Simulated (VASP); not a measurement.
Computed with PBE GGA, VASP's PBE PAW potentials (set 64) (plane waves; VASP).

Input for VASP

POSCAR:
```
HfO2
1
    3.5334700000     0.0000000000     0.0000000000
    0.0000000000     3.5334700000     0.0000000000
    0.0000000000     0.0000000000     5.1361740000
Hf O
2 4
Direct
  0.5000000000   0.5000000000   0.5000000000
  0.0000000000   0.0000000000   0.0000000000
  0.0000000000   0.5000000000   0.6972100000
  0.0000000000   0.5000000000   0.1972100000
  0.5000000000   0.0000000000   0.8027900000
  0.5000000000   0.0000000000   0.3027900000
```

KPOINTS:
```
Automatic mesh
0
Gamma
8 8 5
0 0 0
```

**INCAR**
```
# general
SYSTEM   =  HfO2
PREC     =  Accurate
ENCUT    =  400
LREAL    =  .False.
LASPH    =  .True.

# electronic loop
EDIFF    =  1E-6
NELM     =  100
ALGO     =  Normal
LMAXMIX  =  6

# smearing
ISMEAR   =  -1
SIGMA    =  0.01

# functional
GGA      =  PE

# ions
ISIF     =  2

# output
LWAVE    =  .False.
LCHARG   =  .False.
```

POTCAR, in this order: Hf_pv O (PBE.64 set). Program: vasp_std.

At this cut-off the stress carries a Pulay error, which pulls relaxed volumes low.

Question: What does the run give for the energy per atom (σ→0), pressure, largest force?

Answer: 
```
Item                             Value
---------------------  ---------------
energy per atom (σ→0)  -10.110 eV/atom
pressure                      6.34 GPa
largest force               0.210 eV/Å
```

### OSZICAR
```
...
DAV:   8    -0.606740771383E+02    0.73071E-02   -0.15100E-01  2694   0.333E+00    0.450E+00
DAV:   9    -0.606631138630E+02    0.10963E-01   -0.49389E-02  2632   0.154E+00    0.229E+00
DAV:  10    -0.606626640788E+02    0.44978E-03   -0.70443E-03  2816   0.571E-01    0.188E-01
DAV:  11    -0.606626985623E+02   -0.34483E-04   -0.46449E-04  2966   0.147E-01    0.107E-01
DAV:  12    -0.606627287500E+02   -0.30188E-04   -0.39228E-05  2802   0.410E-02    0.976E-02
DAV:  13    -0.606627315184E+02   -0.27685E-05   -0.20478E-06  2622   0.103E-02    0.107E-02
DAV:  14    -0.606627317654E+02   -0.24696E-06   -0.24270E-07  1290   0.345E-03
   1 F= -.60662732E+02 E0= -.60662732E+02  d E =-.724600E-13
```

This is tetragonal HfO2 (P4_2/nmc), from a computed database's entry with the cell rescaled, so the pressure and forces belong to this chosen cell and not to the equilibrium one. How the phase stands against others isn't given here. The cell was not relaxed at this level.
